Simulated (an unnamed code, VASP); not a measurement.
# Cross-check of ZnO between VASP and the unnamed code, part 2 of 3

One calculation is typed for both programs; each brings its own data sets. How far apart do they land? The cell is taken from a series of runs on this material, whose earlier steps may have relaxed, scaled, displaced or heated it; both programs get it as it stands.

VASP 6.6.1 and the unnamed code.

So far: Set-up; the unnamed code: zone-centre phonons, LDA.

### Step 3. VASP: zone-centre phonons, LDA

Level of this step: LDA; plane waves and PAW (O, Zn) (VASP).

The same cell, functional (in two slightly different forms) and mesh now go to VASP, with its own data sets.

Lines of VASP's logs that name or quote its potential files are left out.

File INCAR:

```
SYSTEM = ZnO
PREC = Accurate
ENCUT = 600
EDIFF = 1E-08
NELM = 120
ISMEAR = 0
SIGMA = 0.01
LREAL = .FALSE.
ALGO = Normal
GGA = PW92
NBANDS = 44
LORBIT = 11
LWAVE = .FALSE.
LCHARG = .FALSE.
ISIF = 2
IBRION = 8
LEPSILON = .TRUE.
LASPH = .TRUE.
GGA_COMPAT = .FALSE.
EFERMI = MIDGAP
KPAR = 2
```

File POSCAR:

```
ZnO
1.0
    3.1873828723      0.0000000000      0.0000000000
    0.0000000000      5.5204623397      0.0000000000
    0.0000000000      0.0000000000      5.1528403523
O Zn
4 4
Direct
    0.0000224017      0.3333258661      0.3782147963
    0.5000224017      0.8333258661      0.3782147963
    0.5000224017      0.1666741339      0.8782147963
    0.0000224017      0.6666741339      0.8782147963
    0.0000224017      0.3333335133      0.9997852037
    0.5000224017      0.8333335133      0.9997852037
    0.5000224017      0.1666664867      0.4997852037
    0.0000224017      0.6666664867      0.4997852037
```

File KPOINTS:

```
Automatic mesh
0
Gamma
8 5 5
0 0 0
```

The projector-augmented-wave data sets are O and Zn (LDA family, release 64).

The run is started by

```
$ mpirun -np 2 vasp_std
```

The log of the run:

```text
[banner, memory and clock lines left out]
running    2 mpi-ranks, on    1 nodes
 distrk:  each k-point on    1 cores,    2 groups
 distr:  one band on    1 cores,    1 groups

 POSCAR found type information on POSCAR O Zn
 POSCAR found :  2 types and       8 ions
|                                                                             |
|               ----> ADVICE to this user running VASP <----                  |
|                                                                             |
|     You enforced a specific xc type in the INCAR file but a different       |
|     [... a line on the potential file left out ...]
|     I HOPE YOU KNOW WHAT YOU ARE DOING!                                     |
|                                                                             |

 LDA part: xc-table for (Slater(with rela. corr.)+PW92), standard interpolation
 POSCAR, INCAR and KPOINTS ok, starting setup
 FFT: planning ... GRIDC
 FFT: planning ... GRID_SOFT
 FFT: planning ... GRID
 WAVECAR not read
 entering main loop
       N       E                     dE             d eps       ncg     rms          rms(c)
DAV:   1     0.803947717193E+03    0.80395E+03   -0.38394E+04  3968   0.267E+03
DAV:   2     0.795631938803E+02   -0.72438E+03   -0.69367E+03  4024   0.594E+02
DAV:   3    -0.417532264289E+02   -0.12132E+03   -0.11898E+03  4168   0.220E+02
DAV:   4    -0.484685755815E+02   -0.67153E+01   -0.66666E+01  4704   0.532E+01
DAV:   5    -0.485412819257E+02   -0.72706E-01   -0.72619E-01  4396   0.586E+00    0.221E+01
DAV:   6    -0.421421799181E+02    0.63991E+01   -0.20609E+01  6360   0.716E+01    0.141E+01
DAV:   7    -0.424791165824E+02   -0.33694E+00   -0.56159E+00  4124   0.194E+01    0.826E+00
DAV:   8    -0.424914074022E+02   -0.12291E-01   -0.18585E+00  5320   0.962E+00    0.275E+00
DAV:   9    -0.423419415375E+02    0.14947E+00   -0.42627E-01  6232   0.913E+00    0.568E-01
DAV:  10    -0.423499635002E+02   -0.80220E-02   -0.13765E-01  4128   0.208E+00    0.172E-01
DAV:  11    -0.423497057234E+02    0.25778E-03   -0.41672E-03  4460   0.437E-01    0.839E-02
DAV:  12    -0.423496424183E+02    0.63305E-04   -0.30458E-04  4524   0.307E-01    0.341E-02
DAV:  13    -0.423496328301E+02    0.95883E-05   -0.18131E-04  5844   0.126E-01    0.217E-02
DAV:  14    -0.423496270193E+02    0.58108E-05   -0.23018E-05  4720   0.381E-02    0.872E-03
DAV:  15    -0.423496266283E+02    0.39106E-06   -0.25345E-06  4376   0.101E-02    0.458E-03
DAV:  16    -0.423496265362E+02    0.92092E-07   -0.96120E-08  5160   0.614E-03    0.385E-03
DAV:  17    -0.423496263117E+02    0.22448E-06   -0.10090E-06  5648   0.778E-03    0.332E-04
DAV:  18    -0.423496263180E+02   -0.62973E-08   -0.79011E-08  4108   0.318E-03
   1 F= -.42349626E+02 E0= -.42349626E+02  d E =0.000000E+00
 Linear response reoptimize wavefunctions to high precision
DAV:   1    -0.423496263181E+02   -0.15643E-09   -0.23907E-09  2220   0.436E-04
DAV:   2    -0.423496263182E+02   -0.87311E-10   -0.36657E-10  2140   0.131E-04
 Linear response G [H, r] |phi>, progress :
  Direction:   1
       N       E                     dE             d eps       ncg     rms
RMM:   1    -0.182024994831E+03   -0.18202E+03    0.69970E+02  8350   0.123E+02
RMM:   2    -0.191771631505E+03   -0.97466E+01   -0.26721E+01  5606   0.418E+01
RMM:   3    -0.192797856761E+03   -0.10262E+01   -0.24555E+00  6628   0.862E+00
RMM:   4    -0.192809923207E+03   -0.12066E-01   -0.55028E-02  6293   0.135E+00
RMM:   5    -0.192810914240E+03   -0.99103E-03   -0.51465E-03  6852   0.317E-01
RMM:   6    -0.192810937825E+03   -0.23585E-04   -0.38990E-04  6827   0.655E-02
RMM:   7    -0.192810957643E+03   -0.19818E-04   -0.30867E-04  7191   0.195E-02
RMM:   8    -0.192810943006E+03    0.14637E-04   -0.20529E-04  7018   0.787E-03
RMM:   9    -0.192810945606E+03   -0.26000E-05   -0.72304E-05  6269   0.505E-03
RMM:  10    -0.192810945381E+03    0.22449E-06   -0.83296E-05  5256   0.437E-03
RMM:  11    -0.192810944988E+03    0.39300E-06   -0.11155E-04  4996   0.416E-03
RMM:  12    -0.192810945283E+03   -0.29427E-06   -0.13147E-04  4560   0.414E-03
RMM:  13    -0.192810945686E+03   -0.40335E-06   -0.80508E-05  4491   0.415E-03
 Linear response G [H, r] |phi>, progress :
  Direction:   2
       N       E                     dE             d eps       ncg     rms
RMM:   1    -0.182726703740E+03   -0.18273E+03    0.69326E+02  8481   0.123E+02
RMM:   2    -0.191716793060E+03   -0.89901E+01   -0.26461E+01  5615   0.415E+01
RMM:   3    -0.192757451241E+03   -0.10407E+01   -0.23274E+00  6639   0.850E+00
RMM:   4    -0.192771223657E+03   -0.13772E-01   -0.41155E-02  6334   0.132E+00
RMM:   5    -0.192773533891E+03   -0.23102E-02   -0.53515E-03  6837   0.310E-01
RMM:   6    -0.192773411200E+03    0.12269E-03    0.89926E-04  6681   0.631E-02
RMM:   7    -0.192773521961E+03   -0.11076E-03    0.58264E-05  6971   0.178E-02
[...]
RMM:   4    -0.118881999919E+01   -0.17996E-01   -0.14389E-02  6416   0.641E-01    0.591E-02
RMM:   5    -0.119024933856E+01   -0.14293E-02   -0.48176E-04  6039   0.125E-01    0.307E-02
RMM:   6    -0.119130635347E+01   -0.10570E-02   -0.57966E-05  6663   0.364E-02    0.873E-03
RMM:   7    -0.119149733487E+01   -0.19098E-03   -0.30380E-06  6660   0.724E-03    0.203E-03
RMM:   8    -0.119151839932E+01   -0.21064E-04   -0.29578E-07  6801   0.199E-03    0.405E-04
[...]
RMM:  10    -0.367118403420E+00    0.21896E-05   -0.51226E-08  8877   0.254E-04    0.441E-05
RMM:  11    -0.367118413806E+00   -0.10386E-07    0.54982E-09  9474   0.937E-05    0.209E-05
RMM:  12    -0.367118498958E+00   -0.85152E-07    0.15845E-08  8906   0.381E-05    0.506E-06
RMM:  13    -0.367118553129E+00   -0.54171E-07    0.13430E-08  9953   0.259E-05    0.205E-06
RMM:  14    -0.367118561334E+00   -0.82056E-08    0.14231E-08  9062   0.198E-05    0.684E-07
 first order change of Fermi-energy   0.40031E-01
 force on displaced ion       1 direction 2 :   0.000 -13.448  -0.062
 Born effective charge ion    1 direction 2 :   0.000  -2.099  -0.000
 Linear response progress:
  Degree of freedom:   3/  6
       N       E                     dE             d eps       ncg     rms          rms(c)
RMM:   1    -0.374129764909E+00   -0.37413E+00    0.56571E-01 12679   0.324E+00
RMM:   2    -0.363919898730E+00    0.10210E-01   -0.13027E-02  7991   0.897E-01    0.315E-01
RMM:   3    -0.365005505289E+00   -0.10856E-02   -0.17503E-03  9005   0.231E-01    0.160E-01
RMM:   4    -0.366128869488E+00   -0.11234E-02   -0.48092E-04  8253   0.106E-01    0.363E-02
RMM:   5    -0.366270977184E+00   -0.14211E-03   -0.46146E-05  9816   0.287E-02    0.100E-02
RMM:   6    -0.366131309761E+00    0.13967E-03   -0.12617E-05  8733   0.160E-02    0.325E-03
RMM:   7    -0.366150238600E+00   -0.18929E-04   -0.31214E-07  8379   0.555E-03    0.707E-04
RMM:   8    -0.366159724152E+00   -0.94856E-05   -0.23019E-07  9091   0.165E-03    0.483E-04
RMM:   9    -0.366157591785E+00    0.21324E-05    0.17093E-08  9683   0.460E-04    0.123E-04
RMM:  10    -0.366156016061E+00    0.15757E-05    0.41280E-09  8848   0.184E-04    0.503E-05
RMM:  11    -0.366156243477E+00   -0.22742E-06    0.11281E-08  9439   0.759E-05    0.143E-05
RMM:  12    -0.366156204584E+00    0.38893E-07    0.13595E-08 10012   0.345E-05    0.574E-06
RMM:  13    -0.366156257476E+00   -0.52892E-07    0.12220E-08  9381   0.257E-05    0.313E-06
RMM:  14    -0.366156284678E+00   -0.27201E-07    0.35306E-09  9947   0.213E-05    0.790E-07
RMM:  15    -0.366156286367E+00   -0.16892E-08    0.51837E-09  7464   0.185E-05    0.322E-07
 first order change of Fermi-energy   0.76851E-01
 force on displaced ion       1 direction 3 :   0.000  -0.061 -12.960
 Born effective charge ion    1 direction 3 :   0.000   0.000  -2.151
 Linear response progress:
  Degree of freedom:   4/  6
       N       E                     dE             d eps       ncg     rms          rms(c)
RMM:   1    -0.211638457652E+00   -0.21164E+00    0.38215E-02 16903   0.204E+00
RMM:   2    -0.209898657251E+00    0.17398E-02   -0.46331E-03 12665   0.508E-01    0.221E-01
RMM:   3    -0.209682488872E+00    0.21617E-03   -0.24718E-04 14759   0.858E-02    0.132E-01
RMM:   4    -0.209275449518E+00    0.40704E-03   -0.18606E-05 14350   0.299E-02    0.406E-03
RMM:   5    -0.209264367498E+00    0.11082E-04   -0.10717E-06 15373   0.566E-03    0.134E-03
RMM:   6    -0.209261630301E+00    0.27372E-05   -0.71420E-08 14394   0.165E-03    0.283E-04
RMM:   7    -0.209261240631E+00    0.38967E-06    0.21868E-08 15289   0.370E-04    0.102E-04
RMM:   8    -0.209260759438E+00    0.48119E-06    0.15664E-09 14335   0.116E-04    0.239E-05
RMM:   9    -0.209260767339E+00   -0.79009E-08    0.40732E-09 15473   0.356E-05    0.137E-05
 first order change of Fermi-energy  -0.31513E-04
 force on displaced ion       5 direction 1 :  -9.005   0.002  -0.001
 Born effective charge ion    5 direction 1 :   2.092   0.000   0.000
 Linear response progress:
  Degree of freedom:   5/  6
       N       E                     dE             d eps       ncg     rms          rms(c)
RMM:   1    -0.220101619977E+00   -0.22010E+00    0.35447E-02 11377   0.209E+00
RMM:   2    -0.216194255906E+00    0.39074E-02   -0.47371E-03  8206   0.558E-01    0.221E-01
RMM:   3    -0.215931875271E+00    0.26238E-03   -0.48618E-04  9594   0.111E-01    0.134E-01
RMM:   4    -0.215487915843E+00    0.44396E-03   -0.28915E-04  9588   0.700E-02    0.331E-02
RMM:   5    -0.215401211401E+00    0.86704E-04   -0.60833E-05  9441   0.188E-02    0.541E-03
RMM:   6    -0.215401292605E+00   -0.81204E-07   -0.76311E-06  9502   0.623E-03    0.235E-03
RMM:   7    -0.215404285538E+00   -0.29929E-05   -0.79436E-06  9876   0.230E-03    0.639E-04
RMM:   8    -0.215403323994E+00    0.96154E-06    0.67842E-07  9314   0.609E-04    0.299E-04
RMM:   9    -0.215403402010E+00   -0.78016E-07   -0.21055E-07  9603   0.279E-04    0.667E-05
RMM:  10    -0.215403450164E+00   -0.48154E-07   -0.58922E-10  9951   0.889E-05    0.311E-05
RMM:  11    -0.215403470484E+00   -0.20320E-07   -0.57836E-08  9876   0.412E-05    0.563E-06
RMM:  12    -0.215403459158E+00    0.11325E-07   -0.13535E-08  9957   0.196E-05    0.178E-06
RMM:  13    -0.215403462399E+00   -0.32409E-08    0.29384E-09  8544   0.133E-05    0.482E-07
 first order change of Fermi-energy   0.59531E-01
 force on displaced ion       5 direction 2 :   0.000 -12.476  -0.220
 Born effective charge ion    5 direction 2 :   0.000   2.090   0.000
 Linear response progress:
  Degree of freedom:   6/  6
       N       E                     dE             d eps       ncg     rms          rms(c)
RMM:   1    -0.219100546502E+00   -0.21910E+00    0.39096E-02 11065   0.208E+00
RMM:   2    -0.215664367823E+00    0.34362E-02   -0.50814E-03  8177   0.553E-01    0.215E-01
RMM:   3    -0.215371831660E+00    0.29254E-03   -0.32800E-04  9605   0.107E-01    0.130E-01
RMM:   4    -0.214926672589E+00    0.44516E-03   -0.15350E-04  9659   0.657E-02    0.272E-02
RMM:   5    -0.214855244036E+00    0.71429E-04    0.51701E-05  9411   0.172E-02    0.480E-03
RMM:   6    -0.214864392632E+00   -0.91486E-05   -0.47696E-06  9981   0.521E-03    0.229E-03
RMM:   7    -0.214866474069E+00   -0.20814E-05   -0.49425E-06  8898   0.231E-03    0.610E-04
RMM:   8    -0.214866485012E+00   -0.10943E-07   -0.56781E-06  9997   0.741E-04    0.261E-04
RMM:   9    -0.214865797116E+00    0.68790E-06    0.52857E-07  9759   0.271E-04    0.548E-05
RMM:  10    -0.214865915514E+00   -0.11840E-06   -0.51784E-08  9957   0.771E-05    0.296E-05
RMM:  11    -0.214865952758E+00   -0.37244E-07    0.31692E-08  9403   0.470E-05    0.550E-06
RMM:  12    -0.214865951958E+00    0.79975E-09   -0.49621E-08  9986   0.212E-05    0.218E-06
 first order change of Fermi-energy  -0.76947E-01
 force on displaced ion       5 direction 3 :   0.000  -0.225 -11.631
 Born effective charge ion    5 direction 3 :   0.000  -0.000   2.142
 Born effective charges drift removed
 Linear response finished
```

(Part 2 of 3 ends here.)

[Lines on the potential files, build, host, timing and source positions are cut from VASP's logs without a mark.]

[Logs are printed without paths, hosts, clocks, repeated set-up lines and the standing remarks that a program may print on its own settings, such as how far it seeks lower states.]

[Hosts, paths, dates, database ids (printed as entryN), source tags and the programs' standing remarks are cut or masked in the printed files.]

[VASP runs that did not converge can be left out without a line of their own.]
